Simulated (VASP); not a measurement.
Level of theory: LDA (Ceperley-Alder, Perdew-Zunger), VASP's LDA PAW potentials (set 64) (plane waves; VASP).

VASP ran on this input.

### KPOINTS
```
K-points
0
Gamma
  8 8 6
```

### POSCAR
```
Te2Rh
1.0
  3.8869691442   0.0000000000   0.0000000000
 -1.9434845722   3.3662137623   0.0000000000
  0.0000000000   0.0000000000   5.2195089386
Te Rh
2 1
Cartesian
 -0.0000019436   2.2441436303   1.3501716833
  1.9434865156   1.1220701320   3.8693372553
  0.0000000000   0.0000000000   0.0000000000
```

**INCAR**
```
SYSTEM = Te2Rh
PREC = Accurate
ENCUT = 530
EDIFF = 1E-7
NELM = 100
ALGO = Normal
LREAL = .FALSE.
LASPH = .TRUE.
ISMEAR = 1
SIGMA = 0.1
LMAXMIX = 4
LWAVE = .FALSE.
LCHARG = .FALSE.
IBRION = 6
ISIF = 3
NFREE = 2
POTIM = 0.015
NSW = 1
KBLOWUP = .FALSE.
```

POTCAR, in this order: Te Rh_pv (LDA.64 set). Program: vasp_std.

Output

**OUTCAR**
```


   1 f  =    6.132089 THz    38.529050 2PiTHz  204.544466 cm-1    25.360270 meV

   2 f  =    6.132088 THz    38.529047 2PiTHz  204.544451 cm-1    25.360268 meV

   3 f  =    5.456431 THz    34.283769 2PiTHz  182.006957 cm-1    22.565976 meV

   4 f  =    4.590018 THz    28.839934 2PiTHz  153.106520 cm-1    18.982781 meV

   5 f  =    3.283764 THz    20.632499 2PiTHz  109.534582 cm-1    13.580551 meV

   6 f  =    3.283764 THz    20.632497 2PiTHz  109.534574 cm-1    13.580550 meV

   7 f/i=    0.000514 THz     0.003229 2PiTHz    0.017141 cm-1     0.002125 meV

   8 f/i=    0.000514 THz     0.003229 2PiTHz    0.017141 cm-1     0.002125 meV

   9 f/i=    0.000562 THz     0.003533 2PiTHz    0.018756 cm-1     0.002325 meV

 ELASTIC MODULI CONTR FROM IONIC RELAXATION (kBar)
 Direction    XX          YY          ZZ          XY          YZ          ZX
 --------------------------------------------------------------------------------
 XX        -687.4362   -181.9446   -399.0474      0.0000    375.8711     -0.0000
 YY        -181.9446   -687.4360   -399.0474      0.0000   -375.8710      0.0000
 ZZ        -399.0474   -399.0474   -366.3270      0.0000      0.0000      0.0000
 XY           0.0000      0.0000      0.0000   -252.7457      0.0000    375.8709
 YZ         375.8711   -375.8710      0.0000      0.0000   -558.9770      0.0000
 ZX          -0.0000      0.0000      0.0000    375.8709      0.0000   -558.9764
 --------------------------------------------------------------------------------

 TOTAL ELASTIC MODULI (kBar)
 Direction    XX          YY          ZZ          XY          YZ          ZX
 --------------------------------------------------------------------------------
 XX        1284.0816    745.8455    478.2170     -0.0000   -125.6782      0.0000
 YY         745.8455   1284.0812    478.2170     -0.0000    125.6782     -0.0000
 ZZ         478.2170    478.2170    806.7300     -0.0000      0.0000      0.0000
 XY          -0.0000     -0.0000     -0.0000    269.1179     -0.0000   -125.6786
 YZ        -125.6782    125.6782      0.0000     -0.0000    154.9943     -0.0000
 ZX           0.0000     -0.0000      0.0000   -125.6786     -0.0000    154.9948
 --------------------------------------------------------------------------------
```
(Selected blocks of OUTCAR.)

Finite-difference elastic constants of metals are sensitive to mesh and smearing; shear constants can be off by tens of GPa.

The structure comes from a computed database's Te2Rh entry (P-3m1); how it stands against other phases isn't given here. It was relaxed first, which changed the volume by -8 %. The electron count is odd and the run is not spin-polarised, which forces a metal.
